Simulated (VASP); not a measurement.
Input:

```
Fe
1.0
    4.04895     0.00000     0.00000
    2.02447     3.50649     0.00000
    0.00000     0.00000    19.43840
Fe
10
Direct
  0.75000   0.75000   0.35119
  0.41667   0.41667   0.30867
  0.41667   0.41667   0.43622
  0.08333   0.08333   0.39371
  0.08333   0.08333   0.52126
  0.75000   0.75000   0.47874
  0.75000   0.75000   0.60630
  0.41667   0.41667   0.56378
  0.41667   0.41667   0.69133
  0.08333   0.08333   0.64881
```

Level of theory: LDA (Ceperley-Alder, Perdew-Zunger), VASP's LDA PAW potentials (set 64) (plane waves; VASP 6.6.1). Run with 300 eV cut-off, 5×5×1 Γ-centred mesh, Gaussian smearing of 0.20 eV, potentials Fe.

The cell holds a wide vacuum, so values per volume refer to the whole cell. The run has a spin-polarised start.

Problem. Predict the cell moment, energy per atom (σ→0), largest force, band gap (on the k-mesh) with the smallest direct gap where there is one.

Solution. 
| Item | Value |
|---|---|
| band gap (on the k-mesh) | none (metal, semimetal or under 0.01 eV) |
| cell moment | 24.62 μB |
| energy per atom (σ→0) | -819.1 kJ/mol-atom |
| largest force | 0.06724 Ry/bohr |

Problem. Give the moment on each site (PAW-sphere projection).

Solution. 
```
site  moment (μB)
----  -----------
Fe1          2.35
Fe2          2.80
Fe3          2.16
Fe4          2.44
Fe5          2.25
Fe6          2.25
Fe7          2.44
Fe8          2.16
Fe9          2.80
Fe10         2.35
```

The absolute energy has meaning only against runs of the same code, potentials and settings.

The cell is a slab of bcc iron with vacuum, its atoms left at their bulk positions. The largest force is on the outermost atoms, which have lost neighbours and were not relaxed.
